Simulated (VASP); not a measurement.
Output of a VASP run:

OSZICAR:
```
...
DAV:   1    -0.199013297161E+02   -0.54088E-02   -0.55278E-01  2688   0.415E+00    0.474E-01
DAV:   2    -0.199033939728E+02   -0.20643E-02   -0.24175E-02  3160   0.103E+00    0.222E-01
DAV:   3    -0.199033292399E+02    0.64733E-04   -0.46354E-04  3920   0.181E-01    0.142E-01
DAV:   4    -0.199033224890E+02    0.67509E-05   -0.58458E-04  3576   0.155E-01    0.970E-02
DAV:   5    -0.199032885489E+02    0.33940E-04   -0.34371E-04  3544   0.141E-01    0.138E-02
DAV:   6    -0.199032860713E+02    0.24775E-05   -0.16322E-05  3224   0.347E-02    0.995E-03
DAV:   7    -0.199032865807E+02   -0.50932E-06   -0.19960E-06  3712   0.109E-02    0.371E-03
DAV:   8    -0.199032864445E+02    0.13619E-06   -0.13423E-06  2928   0.725E-03    0.841E-04
DAV:   9    -0.199032864593E+02   -0.14785E-07   -0.15734E-07  2000   0.290E-03
   2 F= -.21099187E+02 E0= -.21099218E+02  d E =-.693724E-02
       N       E                     dE             d eps       ncg     rms          rms(c)
DAV:   1    -0.199038573300E+02   -0.57089E-03   -0.12600E-01  2688   0.198E+00    0.215E-01
DAV:   2    -0.199043295870E+02   -0.47226E-03   -0.54992E-03  3200   0.492E-01    0.104E-01
DAV:   3    -0.199043154536E+02    0.14133E-04   -0.98005E-05  3856   0.832E-02    0.668E-02
DAV:   4    -0.199043141227E+02    0.13308E-05   -0.12925E-04  3552   0.714E-02    0.414E-02
DAV:   5    -0.199043076447E+02    0.64780E-05   -0.72317E-05  3552   0.644E-02    0.656E-03
DAV:   6    -0.199043072612E+02    0.38354E-06   -0.33694E-06  3208   0.161E-02    0.462E-03
DAV:   7    -0.199043074211E+02   -0.15989E-06   -0.45931E-07  3136   0.508E-03    0.169E-03
DAV:   8    -0.199043073951E+02    0.25953E-07   -0.23902E-07  2400   0.317E-03
   3 F= -.21099994E+02 E0= -.21099999E+02  d E =-.774384E-02
       N       E                     dE             d eps       ncg     rms          rms(c)
DAV:   1    -0.199079328989E+02   -0.36255E-02   -0.15612E-01  2688   0.439E+00    0.384E-01
DAV:   2    -0.199072927721E+02    0.64013E-03   -0.31989E-02  2960   0.138E+00    0.340E-01
DAV:   3    -0.199059297938E+02    0.13630E-02   -0.12053E-02  3624   0.863E-01    0.125E-01
DAV:   4    -0.199056017853E+02    0.32801E-03   -0.14637E-03  3264   0.268E-01    0.532E-02
DAV:   5    -0.199055943543E+02    0.74310E-05   -0.93386E-05  3128   0.799E-02    0.174E-02
DAV:   6    -0.199055941760E+02    0.17829E-06   -0.10776E-05  3624   0.277E-02    0.696E-03
DAV:   7    -0.199055941683E+02    0.76861E-08   -0.27734E-06  3072   0.136E-02    0.216E-03
DAV:   8    -0.199055942033E+02   -0.34971E-07   -0.35500E-07  2968   0.493E-03
   4 F= -.21101044E+02 E0= -.21101026E+02  d E =-.105036E-02
       N       E                     dE             d eps       ncg     rms          rms(c)
DAV:   1    -0.199127551654E+02   -0.71610E-02   -0.40088E-01  2688   0.703E+00    0.621E-01
DAV:   2    -0.199112371084E+02    0.15181E-02   -0.84650E-02  2968   0.225E+00    0.554E-01
DAV:   3    -0.199075506426E+02    0.36865E-02   -0.31661E-02  3536   0.140E+00    0.200E-01
DAV:   4    -0.199067173376E+02    0.83331E-03   -0.36440E-03  3256   0.426E-01    0.864E-02
DAV:   5    -0.199067000002E+02    0.17337E-04   -0.22475E-04  3152   0.126E-01    0.275E-02
DAV:   6    -0.199066992442E+02    0.75598E-06   -0.28881E-05  3568   0.458E-02    0.112E-02
DAV:   7    -0.199066992305E+02    0.13752E-07   -0.74064E-06  3056   0.228E-02    0.333E-03
DAV:   8    -0.199066993188E+02   -0.88276E-07   -0.90351E-07  3160   0.816E-03
   5 F= -.21101781E+02 E0= -.21101722E+02  d E =-.178703E-02
```

OUTCAR:
```
------------------------ aborting loop because EDIFF is reached ----------------------------------------
 Edisp (eV)   -1.19508
  FORCE on cell =-STRESS in cart. coord.  units (eV):
  Direction    XX          YY          ZZ          XY          YZ          ZX
  --------------------------------------------------------------------------------------
  Total      -0.35076    -0.35076    -0.32878     0.00000     0.00000     0.00000
  in kB     -10.13742   -10.13742    -9.50225     0.00000     0.00000     0.00000
  external pressure =       -9.93 kB  Pullay stress =        0.00 kB
  volume of cell :       55.44
      direct lattice vectors                 reciprocal lattice vectors
     1.686595183 -2.921268867  0.000000000     0.296455252 -0.171158501  0.000000000
     1.686595183  2.921268867 -0.000000000     0.296455252  0.171158501 -0.000000000
     0.000000000  0.000000000  5.625706696     0.000000000  0.000000000  0.177755445
  FREE ENERGIE OF THE ION-ELECTRON SYSTEM (eV)
  ---------------------------------------------------
  free  energy   TOTEN  =       -21.1017807366 eV

  energy  without entropy=      -21.1016040065  energy(sigma->0) =      -21.10172183

 reached required accuracy - stopping structural energy minimisation
```
(Selected blocks of OUTCAR.)

POSCAR:
```
TiS2
1
    1.6934440450    -2.9331314836     0.0000000000
    1.6934440450     2.9331314836     0.0000000000
    0.0000000000     0.0000000000     5.5802941104
Ti S
1 2
Direct
  0.0000000000   0.0000000000   0.0000000000
  0.3333330000   0.6666670000   0.2591509138
  0.6666670000   0.3333330000   0.7408490862
```

Reconstruct the remaining input files.

One answer among several that fit: the input of the run itself, PBE GGA with D3 dispersion (Becke-Johnson damping), plane waves, VASP's PBE PAW potentials (set 64).

KPOINTS:
```
Automatic mesh
0
Gamma
11 11 6
0 0 0
```

INCAR:
```
LREAL  =  .FALSE.
SYSTEM  =  TiS2
ISMEAR  =  1   ! Methfessel-Paxton
NELM  =  100
EDIFF  =  1E-7   ! SCF stop (eV)
IBRION  =  2   ! conjugate gradients
EDIFFG  =  -0.01   ! ionic stop
IVDW  =  12
ENCUT  =  520   ! plane-wave cut-off (eV)
NSW  =  30
PREC  =  Accurate
LCHARG  =  .FALSE.
ALGO  =  Normal   ! blocked Davidson
ISIF  =  4   ! ions and shape, fixed volume
LASPH  =  .TRUE.
GGA  =  PE
LWAVE  =  .FALSE.
SIGMA  =  0.1   ! width (eV)
LMAXMIX  =  4
```

POTCAR, in this order: Ti_sv S (PBE.64 set). Program: vasp_std.

The compound is TiS2 in the 1T layered structure. This cell is one point of a volume scan, at 1.03 of the reference volume. Symmetry was kept, so distortions that lower it aren't found.
